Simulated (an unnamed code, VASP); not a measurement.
**PtSe2: VASP beside the unnamed code**

Aim: how closely do two programs agree when they are given the same cell, functional and k mesh? Of the first pair: The structure shown is the start of the unnamed-code relaxation below; VASP solves that cell, so the two are compared at the walk's first step.

Program: the unnamed code. Level of theory: plane waves, with VASP 6.6.1 beside it; PBE with D3(BJ). Results are calculated unless marked as measured.

## 1. Starting point

Symmetry: P-3m1, No. 164, trigonal system. Conventional cell: a = 3.655 Å, b = 3.655 Å, c = 5.080 Å, α = 90.00°, β = 90.00°, γ = 120.00°. Se has 3 Pt at 2.48 Å nearest. Pt has 6 Se at 2.48 Å nearest. Farther neighbours and most contacts between anions are not listed.

As a file:

```cif
data_structure
_symmetry_space_group_name_H-M 'P 1'
_symmetry_Int_Tables_number 1
_cell_length_a 3.6550
_cell_length_b 3.6550
_cell_length_c 5.0800
_cell_angle_alpha 90.000
_cell_angle_beta 90.000
_cell_angle_gamma 120.000
_cell_volume 58.77
loop_
_atom_site_label
_atom_site_type_symbol
_atom_site_fract_x
_atom_site_fract_y
_atom_site_fract_z
_atom_site_occupancy
Se1 Se 0.33333 0.66667 0.00000 1
Se2 Se 0.66667 0.33333 0.51181 1
Pt3 Pt 0.00000 0.00000 0.25591 1
```

## 2. The unnamed code: relaxation, PBE with D3(BJ)

The unnamed code runs on its default PAW (the set named soft_2) files.

The two programs are compared at the cell with which this relaxation starts, whose forces are those of its first step.

Input file input.yaml:

```yaml
crystal:
  lattice:
    - [3.655, 0.0, 0.0]
    - [-1.8275, 3.1653228508, 0.0]
    - [0.0, 0.0, 5.08]
  atoms:
    - { symbol: Se, position: [0.3333333333, 0.6666666667, 0.0] }
    - { symbol: Pt, position: [0.0, 0.0, 0.2559055118] }
    - { symbol: Se, position: [0.6666666667, 0.3333333333, 0.5118110236] }
kpoints:
  mp_grid: { grid: [8, 8, 6] }
scf:
  occupations: { method: fixed }
  max_iter: 120
hamiltonian:
  xc: pbe
  dispersion: d3bj
output: {}
relax:
  f_tol: 0.01
  max_steps: 40
  cell: { fix: [a, b, angles] }
```

Started as:

```console
$ dft run input.yaml --threads 4 --pin off --max-ram 10240MiB --backend cpu --events-out ev --progress --plain --runs-dir out
```

Numbers of over 12 decimals in the logs are rounded to 6 here.

The program printed:

```text
Engine: dft, x86_64-unknown-linux-gnu
Pseudopotentials: kind: paw
Pseudopotential: Se, paw, valence charge 16, recommended cutoff 420 eV (normal), Se.paw
Pseudopotential: Pt, paw, valence charge 18, recommended cutoff 420 eV (normal), Pt.paw
Functional definition: PBE
  parameter kappa = 0.804
  parameter beta = 0.066725
  exchange = pbe_x(kappa = kappa, mu = beta*pi^2/3)
  correlation = pbe_c(beta = beta)
Crystal: 3 atoms, lattice volume = 58.772 Å³
Basis set: ecut = 420 eV, 1133 PW (Γ), exchange–correlation on 50×50×72 points (8 copies of the dense FFT grid, shifted against one another)
Bands: 30, of which v1, the nominal top of the filled ones, is band 25 counted from 1 (24 counted from 0)
Symmetry: 12 space group operations
Space group: P-3m1 (ITA 164), of the structure as read, at distance tolerance 3.9e-5 Å
k-points: 50 of 384
Non-local potential: Se, projectors of the file, l = 0: 2, l = 1: 2, l = 2: 3, l = 3: 1
Non-local potential: Pt, projectors of the file, l = 0: 3, l = 1: 2, l = 2: 2, l = 3: 1
PAW form: soft (Blöchl's): semilocal exchange-correlation on the pseudo side does not see the compensation charge
PAW one-centre angular grid: Se, 590 points (default); XC on 64 Gauss nodes
PAW one-centre angular grid: Pt, 590 points (default); XC on 64 Gauss nodes
Initial density: superposition of atomic densities (neutral atoms: chi_scale 0, normalization atom), corrected by the library's trained network
Initial wavefunctions: pseudopotential atomic-orbital guess
Functional: x = pbe(κ = 0.804, μ = 0.219515), c = pbe(β = 0.066725)
SCF iter   1: F=—  HF=-23463.630922 eV  |F-HF|=—  |Δ(HF+E_count)|=         —  Δρ=4.07e-3  dr2=8.45e-3  ethr=1.77e-3  ⟨swp⟩=4.3  Hψ=4995  notcnv=0  defer=149
preconditioner: auto → Resta (q_TF=auto, 2.656 Å⁻¹)  ε∞=5.8  [insulator: Δε(μ)=0.096 eV  Ē_g=10.421 eV  n_scr=22 (ndim 8)  ℏωp=22.7 eV  f_vac=0.027  ε∞_Penn≈5.8]
SCF iter   2: F=—  HF=-23463.631358 eV  |F-HF|=—  |Δ(HF+E_count)|=   4.36e-4  Δρ=1.47e-3  dr2=1.01e-3  ethr=1.69e-5  ⟨swp⟩=2.0  Hψ=2521  notcnv=0  defer=150
SCF iter   3: F=—  HF=-23463.631416 eV  |F-HF|=—  |Δ(HF+E_count)|=   5.74e-5  Δρ=8.57e-4  dr2=3.27e-4  ethr=2.02e-6  ⟨swp⟩=2.5  Hψ=1834  notcnv=0  defer=150
SCF iter   4: F=—  HF=-23463.631459 eV  |F-HF|=—  |Δ(HF+E_count)|=   4.32e-5  Δρ=3.96e-4  dr2=6.37e-5  ethr=6.53e-7  ⟨swp⟩=2.3  Hψ=1841  notcnv=0  defer=135
SCF iter   5: F=—  HF=-23463.631464 eV  |F-HF|=—  |Δ(HF+E_count)|=   5.38e-6  Δρ=9.50e-5  dr2=5.31e-6  ethr=1.27e-7  ⟨swp⟩=2.5  Hψ=2373  notcnv=0  defer=51
SCF iter   6: F=—  HF=-23463.631466 eV  |F-HF|=—  |Δ(HF+E_count)|=   1.27e-6  Δρ=2.09e-5  dr2=2.72e-7  ethr=1.06e-8  ⟨swp⟩=2.0  Hψ=2041  notcnv=0  defer=58
SCF iter   7: F=-23463.631466 eV  HF=-23463.631466 eV  |F-HF|=2.33e-8  |Δ(HF+E_count)|=   3.99e-7  Δρ=3.67e-6  dr2=1.02e-8  ethr=2.00e-10  ⟨swp⟩=4.0  Hψ=5113  notcnv=0
SCF 1 converged in 7 iterations: F = -23463.631466 eV  dr2 = 1.02e-8
  greatest PAW one-centre occupation: 1.000 electrons in one spin orbital (limit 2), on the Pt atom at site 1 (counted from 0), in its partial waves of l = 0
relax step   1: F+E_penalty+E_count = -23463.63146602 eV  Δ(F+E_penalty+E_count) = +0.000e0 eV  max|allowed force component| = 5.818e-1 eV/Å  Δτ_max = 0.0000 Å  P = +7.147 GPa  Ω = 58.772 Å³  fix = [a, b, alpha, beta, gamma]  reactions: a +8.898, b +8.898 GPa  (7 SCF iters, dr2 threshold 1.00e-7 eV, accepted)
[...]
relax step   3: F+E_penalty+E_count = -23463.65717614 eV  Δ(F+E_penalty+E_count) = -1.753e-2 eV  max|allowed force component| = 2.104e-2 eV/Å  Δτ_max = 0.0419 Å  P = +3.924 GPa  Ω = 58.878 Å³  energy of the carried Pulay correction = -2.260e-5 eV  fix = [a, b, alpha, beta, gamma]  reactions: a +5.883, b +5.883 GPa  (6 SCF iters, dr2 threshold 3.00e-7 eV, accepted)
[...]
relax step   4: F+E_penalty+E_count = -23463.65724994 eV  Δ(F+E_penalty+E_count) = -7.380e-5 eV  max|allowed force component| = 1.712e-3 eV/Å  Δτ_max = 0.0041 Å  P = +3.943 GPa  Ω = 59.000 Å³  energy of the carried Pulay correction = -4.859e-5 eV  fix = [a, b, alpha, beta, gamma]  reactions: a +5.891, b +5.891 GPa  (5 SCF iters, dr2 threshold 2.77e-8 eV, accepted)
[...]
relax step   5: F+E_penalty+E_count = -23463.65729719 eV  Δ(F+E_penalty+E_count) = -4.724e-5 eV  max|allowed force component| = 1.714e-3 eV/Å  Δτ_max = 0.0000 Å  P = +3.942 GPa  Ω = 59.000 Å³  fix = [a, b, alpha, beta, gamma]  reactions: a +5.889, b +5.889 GPa  stress off target by 4.82e-2 GPa on what of the cell is left free  SCF on the basis re-selected at this cell (its energy is not comparable with the rows above)  (7 SCF iters)
basis re-selected at this cell: Δ(F+E_penalty+E_count) = -4.724e-5 eV, ΔP = -0.001 GPa vs the last step (what re-selecting the basis moved, of the pressure what is left beyond the Pulay correction that the steps carried, after the strain that the cell walked since its last selection, with what the two solves' SCF thresholds leave and, on support functions, any second-order correction that the steps lacked; it is no m [...]
SCF converged after 7 iterations
Free energy (F): -23463.657297 eV
Harris-Foulkes:  -23463.657297 eV  (|F-HF|=0.00e0)
Internal energy: -23463.657297 eV  (E = F + TS)
E sigma→0 (E₀):  -23463.657297 eV
Fermi energy:    14.390893 eV
--- Per-component energies (eV) ---
  E_band       = -930.225114
  E_kinetic    = 876.658632
  E_local      = -6552.885922  (includes V_loc(G=0)·N_el)
  E_nonlocal   = -990.432569
  E_hartree    = 3045.385961
  E_xc         = -471.546251
  E_vxc        = -501.088544  (∫ρ·V_xc dr)
  E_paw        = -13277.883058  (= ΣΔE_a)
  E_vpaw       = 146.752308  (= ΣTr[D̂ρ^β])
  E_aug_tail   = -0.000996  (compensation charges beyond the density's cutoff)
  E_ewald      = -6091.474672
  E_disp       = -1.478421  (pairwise vdW)
  E_smearing   = -0.000000  (= −TS)
  E_closure    = 0.000000  (closes the sum)
  Σ components = -23463.657297   (vs F -23463.657297, Δ=0.00e0)
--- Forces (eV/Å), atoms counted from 1 ---
  atom   1  Se     0.00000000    -0.00000000    -0.00171377
  atom   2  Pt    -0.00000000     0.00000000     0.00000000
  atom   3  Se     0.00000000     0.00000000     0.00171377
  max |Σ_I F_I| component: 1.16e-18 eV/Å
--- Stress (GPa, compression-positive) ---
        5.889382       0.000000       0.000000
        0.000000       5.889382       0.000000
        0.000000       0.000000       0.048201
  P = ⅓ Tr σ = 3.9423 GPa (39.423 kbar)
--- Band table (eV; the first three rows and the last of 50) ---
  k-point 0: bands = [... 21 lower, 11.0313, 12.9834, 12.9834, 14.3909, 15.1649, 15.1649, 17.5645, 18.2430, ... 1 higher]
  k-point 1: bands = [... 21 lower, 11.0077, 12.8154, 12.8154, 13.7084, 15.4290, 15.4290, 17.7885, 18.9230, ... 1 higher]
  k-point 2: bands = [... 21 lower, 10.8738, 12.5390, 12.5390, 12.5767, 15.9312, 15.9312, 18.3715, 20.0364, ... 1 higher]
  k-point 49: bands = [... 21 lower, 9.9030, 10.3104, 11.3058, 11.4178, 15.6770, 16.0951, 19.9433, 20.3987, ... 1 higher]
--- Relaxed structure (4 steps of the walk, 4 accepted, 1 SCFs on fresh bases) ---
  F+E_penalty+E_count = -23463.65729719 eV   max|allowed force component| = 1.714e-3 eV/Å   (the final SCF, on the basis selected at the relaxed cell)
  cell:  # Å, volume = 59.0002 Å³
    - [3.655000, 0, 0]
    - [-1.827500, 3.165323, 0]
    - [0, 0, 5.099738]
  atoms:
    - { symbol: Se, position: [0.333333, 0.666667, -0.00793419] }
    - { symbol: Pt, position: [0, 0, 0.2559055118] }
    - { symbol: Se, position: [0.666667, 0.333333, 0.519745] }
```

Wall time 4.7 s (4 threads of Intel Xeon Platinum 8488C (Sapphire Rapids), shared host); peak memory 0.49 GiB.

Reading the cycles: dr2 is the Hartree energy of the density residual (eV), the measure of convergence; HF is the Harris–Foulkes estimate of the energy, which meets the free energy F at convergence.

## 3. VASP: single point, PBE with D3(BJ), start cell, pair 1

The same cell, functional and mesh now go to VASP, with its own data sets.

Lines of VASP's logs that name or quote its potential files are left out.

Input file INCAR:

```
SYSTEM = PtSe2
PREC = Accurate
ENCUT = 400
EDIFF = 1E-06
NELM = 120
ISMEAR = 0
SIGMA = 0.01
LREAL = .FALSE.
ALGO = Normal
GGA = PE
IVDW = 12
NBANDS = 17
LASPH = .TRUE.
LORBIT = 11
LWAVE = .FALSE.
LCHARG = .FALSE.
ISIF = 2
GGA_COMPAT = .FALSE.
```

Input file POSCAR:

```
PtSe2
1.0
    3.6550000000      0.0000000000      0.0000000000
   -1.8275000000      3.1653230000      0.0000000000
    0.0000000000      0.0000000000      5.0800000000
Se Pt
2 1
Direct
    0.3333333333      0.6666666667      0.0000000000
    0.6666666667      0.3333333333      0.5118110236
    0.0000000000      0.0000000000      0.2559055118
```

Input file KPOINTS:

```
Automatic mesh
0
Gamma
8 8 6
0 0 0
```

Potentials, in the order of the species: Se and Pt (PBE family, release 64).

Started as:

```console
$ mpirun -np 1 vasp_std
```

The program printed:

```text
[banner, memory and clock lines left out]
running    1 mpi-ranks, on    1 nodes
 distrk:  each k-point on    1 cores,    1 groups
 distr:  one band on    1 cores,    1 groups

 POSCAR found type information on POSCAR SePt
 POSCAR found :  2 types and       3 ions
 LDA part: xc-table for (Slater+PW92), standard interpolation
 POSCAR, INCAR and KPOINTS ok, starting setup
 FFT: planning ... GRIDC
 FFT: planning ... GRID_SOFT
 FFT: planning ... GRID
 WAVECAR not read
 entering main loop
       N       E                     dE             d eps       ncg     rms          rms(c)
DAV:   1     0.942113205389E+02    0.94211E+02   -0.89550E+03  1700   0.942E+02
DAV:   2    -0.110926220223E+02   -0.10530E+03   -0.10274E+03  2171   0.195E+02
DAV:   3    -0.148440385287E+02   -0.37514E+01   -0.37345E+01  2000   0.388E+01
DAV:   4    -0.148671910080E+02   -0.23152E-01   -0.23147E-01  2280   0.337E+00
DAV:   5    -0.148674313367E+02   -0.24033E-03   -0.24032E-03  2086   0.319E-01    0.138E+01
DAV:   6    -0.142710149745E+02    0.59642E+00   -0.41319E+00  1737   0.192E+01    0.818E+00
DAV:   7    -0.141040496324E+02    0.16697E+00   -0.79652E-01  1736   0.896E+00    0.412E+00
DAV:   8    -0.140848943130E+02    0.19155E-01   -0.44877E-02  1904   0.179E+00    0.905E-01
DAV:   9    -0.140840451620E+02    0.84915E-03   -0.41040E-03  2063   0.597E-01    0.184E-01
DAV:  10    -0.140841895768E+02   -0.14441E-03   -0.64741E-04  1958   0.168E-01    0.235E-02
DAV:  11    -0.140841902131E+02   -0.63628E-06   -0.61172E-05  1920   0.493E-02    0.252E-02
DAV:  12    -0.140841928882E+02   -0.26752E-05   -0.79630E-06  1984   0.175E-02    0.696E-03
DAV:  13    -0.140841929623E+02   -0.74039E-07   -0.45073E-07  1527   0.442E-03
   1 F= -.15566260E+02 E0= -.15566222E+02  d E =-.764091E-04
```

(Part 1 of 2 ends here.)

[Lines on the potential files, build, host, timing and source positions are cut from VASP's logs without a mark.]

[Logs are printed without paths, hosts, clocks, repeated set-up lines and the standing remarks that a program may print on its own settings, such as how far it seeks lower states.]

[Hosts, paths, dates, database ids (printed as entryN), source tags and the programs' standing remarks are cut or masked in the printed files.]

[VASP runs that did not converge can be left out without a line of their own.]
